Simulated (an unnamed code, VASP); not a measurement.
**MoS2 in two plane-wave programs**

Aim: how closely do two programs agree when they are given the same cell, functional and k mesh? Of the first pair: The structure shown is the start of the unnamed-code relaxation below; VASP solves that cell, so the two are compared at the walk's first step.

Main program and level: unnamed code; plane waves, with VASP 6.6.1 beside it; PBE with D3(BJ).

## 1. The starting structure

It takes space group P6_3/mmc (No. 194, hexagonal). The conventional cell has a = 3.170 Å, b = 3.170 Å, c = 12.350 Å, α = 90.00°, β = 90.00°, γ = 120.00°. Nearest to S lie 3 Mo at 2.40 Å. Mo has 6 S at 2.40 Å nearest. Farther neighbours and most contacts between anions are not listed.

## 2. The unnamed code: relaxation, PBE with D3(BJ)

The unnamed code runs on its default PAW (the set named soft_2) files.

The two programs are compared at the cell with which this relaxation starts, whose forces are those of its first step.

input.yaml reads:

```yaml
crystal:
  lattice:
    - [3.17, 0.0, 0.0]
    - [-1.585, 2.74530053, 0.0]
    - [0.0, 0.0, 12.35]
  atoms:
    - { symbol: S, position: [0.3333333333, 0.6666666667, 0.0] }
    - { symbol: Mo, position: [0.0, 0.0, 0.1263157895] }
    - { symbol: S, position: [0.3333333333, 0.6666666667, 0.2526315789] }
    - { symbol: S, position: [0.0, 0.0, 0.5] }
    - { symbol: Mo, position: [0.3333333333, 0.6666666667, 0.6263157895] }
    - { symbol: S, position: [0.0, 0.0, 0.7526315789] }
kpoints:
  mp_grid: { grid: [8, 8, 2] }
scf:
  occupations: { method: fixed }
  max_iter: 120
hamiltonian:
  xc: pbe
  dispersion: d3bj
output: {}
relax:
  f_tol: 0.01
  max_steps: 40
  cell: { fix: [a, b, angles] }
```

Started as:

```bash
dft run input.yaml --threads 4 --pin off --max-ram 10240MiB --backend cpu --events-out ev --progress --plain --runs-dir out
```

Numbers of over 12 decimals in the logs are rounded to 6 here.

Output:

```text
Engine: dft, aarch64-unknown-linux-gnu
Pseudopotentials: kind: paw
Pseudopotential: S, paw, valence charge 6, recommended cutoff 420 eV (normal), S.paw
Pseudopotential: Mo, paw, valence charge 14, recommended cutoff 420 eV (normal), Mo.paw
Functional definition: PBE
  parameter kappa = 0.804
  parameter beta = 0.066725
  exchange = pbe_x(kappa = kappa, mu = beta*pi^2/3)
  correlation = pbe_c(beta = beta)
Crystal: 6 atoms, lattice volume = 107.477 Å³
Basis set: ecut = 420 eV, 2081 PW (Γ), exchange–correlation on 48×48×180 points (8 copies of the dense FFT grid, shifted against one another)
Bands: 32, of which v1, the nominal top of the filled ones, is band 26 counted from 1 (25 counted from 0)
Symmetry: 24 space group operations
Space group: P63/mmc (ITA 194), of the structure as read, at distance tolerance 4.8e-5 Å
k-points: 20 of 128
Non-local potential: S, projectors of the file, l = 0: 2, l = 1: 2, l = 2: 2
Non-local potential: Mo, projectors of the file, l = 0: 3, l = 1: 2, l = 2: 2, l = 3: 1
PAW form: soft (Blöchl's): semilocal exchange-correlation on the pseudo side does not see the compensation charge
PAW one-centre angular grid: S, 110 points (default); XC on 64 Gauss nodes
PAW one-centre angular grid: Mo, 590 points (default); XC on 64 Gauss nodes
Initial density: superposition of atomic densities (neutral atoms: chi_scale 0, normalization atom), corrected by the library's trained network
Initial wavefunctions: pseudopotential atomic-orbital guess
Functional: x = pbe(κ = 0.804, μ = 0.219515), c = pbe(β = 0.066725)
SCF iter   1: F=—  HF=-13528.065609 eV  |F-HF|=—  |Δ(HF+E_count)|=         —  Δρ=5.47e-3  dr2=7.29e-3  ethr=1.77e-3  ⟨swp⟩=5.0  Hψ=2331  notcnv=0  defer=61
preconditioner: auto → Resta (q_TF=auto, 2.417 Å⁻¹)  ε∞=8.7  [insulator: Δε(μ)=0.995 eV  Ē_g=7.768 eV  n_scr=26 (ndim 8)  ℏωp=21.5 eV  f_vac=0.017  ε∞_Penn≈8.7]
SCF iter   2: F=—  HF=-13528.074908 eV  |F-HF|=—  |Δ(HF+E_count)|=   9.30e-3  Δρ=3.13e-3  dr2=2.35e-3  ethr=1.40e-5  ⟨swp⟩=2.0  Hψ=1203  notcnv=0  defer=78
SCF iter   3: F=—  HF=-13528.079657 eV  |F-HF|=—  |Δ(HF+E_count)|=   4.75e-3  Δρ=3.15e-4  dr2=2.61e-4  ethr=4.53e-6  ⟨swp⟩=2.0  Hψ=971  notcnv=0  defer=78
SCF iter   4: F=—  HF=-13528.079639 eV  |F-HF|=—  |Δ(HF+E_count)|=   1.76e-5  Δρ=1.11e-4  dr2=8.60e-6  ethr=5.01e-7  ⟨swp⟩=2.0  Hψ=827  notcnv=0  defer=31
SCF iter   5: F=—  HF=-13528.079721 eV  |F-HF|=—  |Δ(HF+E_count)|=   8.24e-5  Δρ=5.06e-5  dr2=2.76e-6  ethr=1.65e-8  ⟨swp⟩=2.0  Hψ=899  notcnv=0  defer=28
SCF iter   6: F=-13528.079723 eV  HF=-13528.079723 eV  |F-HF|=1.29e-8  |Δ(HF+E_count)|=   1.91e-6  Δρ=8.43e-6  dr2=9.64e-8  ethr=1.92e-10  ⟨swp⟩=3.7  Hψ=2716  notcnv=0
SCF 1 converged in 6 iterations: F = -13528.079723 eV  dr2 = 9.64e-8
  greatest PAW one-centre occupation: 0.998 electrons in one spin orbital (limit 2), on the Mo atom at site 4 (counted from 0), in its partial waves of l = 0
relax step   1: F+E_penalty+E_count = -13528.07972329 eV  Δ(F+E_penalty+E_count) = +0.000e0 eV  max|allowed force component| = 3.589e-2 eV/Å  Δτ_max = 0.0000 Å  P = -1.515 GPa  Ω = 107.477 Å³  fix = [a, b, alpha, beta, gamma]  reactions: a -1.847, b -1.847 GPa  (6 SCF iters, dr2 threshold 1.00e-7 eV, accepted)
[...]
relax step   2: F+E_penalty+E_count = -13528.08713376 eV  Δ(F+E_penalty+E_count) = -7.410e-3 eV  max|allowed force component| = 6.734e-2 eV/Å  Δτ_max = 0.0548 Å  P = -1.224 GPa  Ω = 103.858 Å³  energy of the carried Pulay correction = +4.167e-4 eV  fix = [a, b, alpha, beta, gamma]  reactions: a -1.914, b -1.914 GPa  (6 SCF iters, dr2 threshold 6.00e-7 eV, accepted)
[...]
relax step   3: F+E_penalty+E_count = -13528.08976433 eV  Δ(F+E_penalty+E_count) = -2.631e-3 eV  max|allowed force component| = 2.267e-2 eV/Å  Δτ_max = 0.0231 Å  P = -1.150 GPa  Ω = 105.203 Å³  energy of the carried Pulay correction = +2.602e-4 eV  fix = [a, b, alpha, beta, gamma]  reactions: a -1.759, b -1.759 GPa  (6 SCF iters, dr2 threshold 2.83e-7 eV, accepted)
[...]
relax step   4: F+E_penalty+E_count = -13528.08992715 eV  Δ(F+E_penalty+E_count) = -1.628e-4 eV  max|allowed force component| = 9.554e-4 eV/Å  Δτ_max = 0.0039 Å  P = -1.207 GPa  Ω = 104.999 Å³  energy of the carried Pulay correction = +2.838e-4 eV  fix = [a, b, alpha, beta, gamma]  reactions: a -1.809, b -1.809 GPa  (6 SCF iters, dr2 threshold 3.21e-8 eV, accepted)
[...]
relax step   5: F+E_penalty+E_count = -13528.08963758 eV  Δ(F+E_penalty+E_count) = +2.896e-4 eV  max|allowed force component| = 9.893e-4 eV/Å  Δτ_max = 0.0000 Å  P = -1.206 GPa  Ω = 104.999 Å³  fix = [a, b, alpha, beta, gamma]  reactions: a -1.809, b -1.809 GPa  stress off target by 7.90e-4 GPa on what of the cell is left free  SCF on the basis re-selected at this cell (its energy is not comparable with the rows above)  (4 SCF iters)
basis re-selected at this cell: Δ(F+E_penalty+E_count) = +2.896e-4 eV, ΔP = +0.000 GPa vs the last step (what re-selecting the basis moved, of the pressure what is left beyond the Pulay correction that the steps carried, after the strain that the cell walked since its last selection, with what the two solves' SCF thresholds leave and, on support functions, any second-order correction that the steps lacked; it is no measure of the basis error at this ecutwfc). The dense FFT grid was sized anew with the basis: this SCF ran on 24×24×81 points, the steps before it on 24×24×90, so part of this shift can come from that change (see relax.cell in the input reference). [rest of the remark cut]
SCF converged after 4 iterations
Free energy (F): -13528.089638 eV
Harris-Foulkes:  -13528.089638 eV  (|F-HF|=3.27e-11)
Internal energy: -13528.089638 eV  (E = F + TS)
E sigma→0 (E₀):  -13528.089638 eV
Fermi energy:    11.340522 eV
--- Per-component energies (eV) ---
  E_band       = -295.488258
  E_kinetic    = 1313.034192
  E_local      = -3765.803567  (includes V_loc(G=0)·N_el)
  E_nonlocal   = 398.473221
  E_hartree    = 1438.141048
  E_xc         = -757.512781
  E_vxc        = -810.726256  (∫ρ·V_xc dr)
  E_paw        = -8803.111795  (= ΣΔE_a)
  E_vpaw       = -306.748094  (= ΣTr[D̂ρ^β])
  E_aug_tail   = 0.000083  (compensation charges beyond the density's cutoff)
  E_ewald      = -3348.714002
  E_disp       = -2.596036  (pairwise vdW)
  E_smearing   = -0.000000  (= −TS)
  E_closure    = 0.000000  (closes the sum)
  Σ components = -13528.089638   (vs F -13528.089638, Δ=0.00e0)
--- Forces (eV/Å), atoms counted from 1 ---
  atom   1  S      0.00000000     0.00000000    -0.00098932
  atom   2  Mo     0.00000000     0.00000000     0.00000000
  atom   3  S      0.00000000     0.00000000     0.00098932
  atom   4  S      0.00000000    -0.00000000    -0.00098932
  atom   5  Mo    -0.00000000    -0.00000000     0.00000000
  atom   6  S     -0.00000000    -0.00000000     0.00098932
  max |Σ_I F_I| component: 3.01e-17 eV/Å
--- Stress (GPa, compression-positive) ---
       -1.808915      -0.000000      -0.000000
        0.000000      -1.808915      -0.000000
       -0.000000      -0.000000      -0.000790
  P = ⅓ Tr σ = -1.2062 GPa (-12.062 kbar)
--- Relaxed structure (4 steps of the walk, 4 accepted, 1 SCFs on fresh bases) ---
  F+E_penalty+E_count = -13528.08963758 eV   max|allowed force component| = 9.893e-4 eV/Å   (the final SCF, on the basis selected at the relaxed cell)
  cell:  # Å, volume = 104.9990 Å³
    - [3.170000, 0, 0.0]
    - [-1.585000, 2.745301, 0.0]
    - [0.0, 0.0, 12.065236]
  atoms:
    - { symbol: S, position: [0.333333, 0.666667, -0.00288637] }
    - { symbol: Mo, position: [9.251858539620002e-18, -5.088522196306347e-17, 0.126316] }
    - { symbol: S, position: [0.333333, 0.666667, 0.255518] }
    - { symbol: S, position: [9.251858539620054e-18, -5.088522196306335e-17, 0.497114] }
    - { symbol: Mo, position: [0.333333, 0.666667, 0.626316] }
    - { symbol: S, position: [9.251858539620057e-18, -5.0885221963063344e-17, 0.755518] }
```

Elapsed: 3.5 s, on 4 threads of Arm Neoverse V2, shared host; peak memory 0.44 GiB.

## 3. VASP: single point, PBE with D3(BJ), start cell, pair 1

The same cell, functional and mesh now go to VASP, with its own data sets.

Lines of VASP's logs that name or quote its potential files are left out.

INCAR reads:

```
SYSTEM = MoS2
PREC = Accurate
ENCUT = 400
EDIFF = 1E-06
NELM = 120
ISMEAR = 0
SIGMA = 0.01
LREAL = .FALSE.
ALGO = Normal
GGA = PE
IVDW = 12
NBANDS = 32
LASPH = .TRUE.
LORBIT = 11
LWAVE = .FALSE.
LCHARG = .FALSE.
ISIF = 2
GGA_COMPAT = .FALSE.
EFERMI = MIDGAP
KPAR = 2
```

POSCAR reads:

```
MoS2
1.0
    3.1700000000      0.0000000000      0.0000000000
   -1.5850000000      2.7453010000      0.0000000000
    0.0000000000      0.0000000000     12.3500000000
S Mo
4 2
Direct
    0.3333332119      0.6666664238      0.0000000000
    0.3333332119      0.6666664238      0.2526315789
    0.0000000000      0.0000000000      0.5000000000
    0.0000000000      0.0000000000      0.7526315789
    0.0000000000      0.0000000000      0.1263157895
    0.3333332119      0.6666664238      0.6263157895
```

KPOINTS reads:

```
Automatic mesh
0
Gamma
8 8 2
0 0 0
```

The projector-augmented-wave data sets are S and Mo_sv (PBE family, release 64).

Started as:

```bash
mpirun -np 2 vasp_std
```

Output:

```text
[banner, memory and clock lines left out]
running    2 mpi-ranks, on    1 nodes
 distrk:  each k-point on    1 cores,    2 groups
 distr:  one band on    1 cores,    1 groups

 POSCAR found type information on POSCAR S Mo
 POSCAR found :  2 types and       6 ions
 LDA part: xc-table for (Slater+PW92), standard interpolation
 POSCAR, INCAR and KPOINTS ok, starting setup
 FFT: planning ... GRIDC
 FFT: planning ... GRID_SOFT
 FFT: planning ... GRID
 WAVECAR not read
 entering main loop
       N       E                     dE             d eps       ncg     rms          rms(c)
DAV:   1     0.384148388665E+03    0.38415E+03   -0.26029E+04  1440   0.125E+03
DAV:   2    -0.265790640776E+02   -0.41073E+03   -0.40147E+03  1616   0.352E+02
DAV:   3    -0.461778384462E+02   -0.19599E+02   -0.19445E+02  1688   0.690E+01
DAV:   4    -0.465534969076E+02   -0.37566E+00   -0.37471E+00  1568   0.976E+00
DAV:   5    -0.465646822986E+02   -0.11185E-01   -0.11179E-01  1712   0.151E+00    0.340E+01
DAV:   6    -0.443943278256E+02    0.21704E+01   -0.20391E+01  1392   0.246E+01    0.132E+01
DAV:   7    -0.439514689843E+02    0.44286E+00   -0.88115E+00  1424   0.157E+01    0.813E+00
DAV:   8    -0.436098682905E+02    0.34160E+00   -0.13994E+00  1624   0.671E+00    0.293E+00
DAV:   9    -0.436214179273E+02   -0.11550E-01   -0.13089E-01  1656   0.179E+00    0.131E+00
DAV:  10    -0.436127014363E+02    0.87165E-02   -0.57319E-02  1552   0.139E+00    0.361E-01
DAV:  11    -0.436127842923E+02   -0.82856E-04   -0.22013E-03  1568   0.265E-01    0.209E-01
DAV:  12    -0.436126615156E+02    0.12278E-03   -0.64154E-04  1624   0.133E-01    0.783E-02
DAV:  13    -0.436126692528E+02   -0.77373E-05   -0.13684E-04  1648   0.601E-02    0.741E-03
DAV:  14    -0.436126729068E+02   -0.36540E-05   -0.10327E-05  1392   0.172E-02    0.129E-02
DAV:  15    -0.436126733619E+02   -0.45514E-06   -0.17034E-06  1240   0.704E-03
   1 F= -.46146043E+02 E0= -.46146043E+02  d E =0.000000E+00
```

(Continued in part 2 of 2.)

[Lines on the potential files, build, host, timing and source positions are cut from VASP's logs without a mark.]

[Logs are printed without paths, hosts, clocks, repeated set-up lines and the standing remarks that a program may print on its own settings, such as how far it seeks lower states.]

[Hosts, paths, dates, database ids (printed as entryN), source tags and the programs' standing remarks are cut or masked in the printed files.]

[VASP runs that did not converge can be left out without a line of their own.]
